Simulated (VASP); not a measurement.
VASP runs on Te (atoms displaced from the space group 152 structure) share one base input (PBE GGA, plane waves, VASP's PBE PAW potentials (set 64)) and change the settings named in each case.

KPOINTS:
```
Automatic mesh
0
Gamma
5 5 4
0 0 0
```

**POSCAR**
```
Te
1.0
  2.1980610000  -3.9243150000   0.0000000000
  2.1980610000   3.9243150000   0.0000000000
  0.0000000000   0.0000000000   5.9641020000
Te
3
Cartesian
  0.5780900430   1.0320948450   3.9760699880
  3.2399419140  -0.0000000000   0.0000000000
  0.6365584656  -1.0320948450   1.9880320120
```

**INCAR**
```
PREC = Accurate
EDIFF = 1E-6   # SCF stop (eV)
LCHARG = .FALSE.
ENCUT = 400   # plane-wave cut-off (eV)
ALGO = Normal   # blocked Davidson
GGA = PE   # PBE
SIGMA = 0.05   # width (eV)
LASPH = .TRUE.
NELM = 100
SYSTEM = Te
LWAVE = .FALSE.
LREAL = .FALSE.   # projection in real space or not
ISMEAR = 0   # Gaussian
ISIF = 2
LMAXMIX = 4   # l cut-off of mixed one-centre charges
```

POTCAR, in this order: Te (PBE.64 set). Program: vasp_std.

```
change                                                  E(σ→0) (eV/atom)  pressure (GPa)  largest force (eV/Å)  −TS (eV)  irreducible k-points
------------------------------------------------------  ----------------  --------------  --------------------  --------  --------------------
base run                                                         -3.1354            1.31                 0.283    0.0000                    51
KGAMMA = .TRUE., KSPACING = 0.16, KPOINTS file removed           -3.1371            1.28                 0.297    0.0000                   424
KGAMMA = .FALSE., KSPACING = 0.3, KPOINTS file removed               ___             ___                   ___    0.0000                    72
KGAMMA = .TRUE., KSPACING = 0.35, KPOINTS file removed           -3.1354            1.31                 0.283    0.0000                    51
KGAMMA = .TRUE., KSPACING = 0.5, KPOINTS file removed            -3.1261            1.41                 0.290    0.0000                    26
KGAMMA = .TRUE., KSPACING = 0.6, KPOINTS file removed            -3.0809            1.68                 0.090   -0.0014                    10
```

### Question
Complete the blanks.

### Answer

- KGAMMA = .FALSE., KSPACING = 0.3, KPOINTS file removed, E(σ→0) (eV/atom): -3.1366
- KGAMMA = .FALSE., KSPACING = 0.3, KPOINTS file removed, pressure (GPa): 1.29
- KGAMMA = .FALSE., KSPACING = 0.3, KPOINTS file removed, largest force (eV/Å): 0.296

Unless said otherwise, spin-orbit coupling is left out, though it shifts the bands of the heavy elements here.

Left out are runs that ran out of time, are held back, or changed the cell or the kind of run, fixed moments of cells without a moment, rows past the twelfth, gaps on odd meshes, pressures of charged cells and columns that move by less than the noise.

The compound is Te in the trig structure. The cell was not relaxed at this level, it is distorted from the ideal structure.
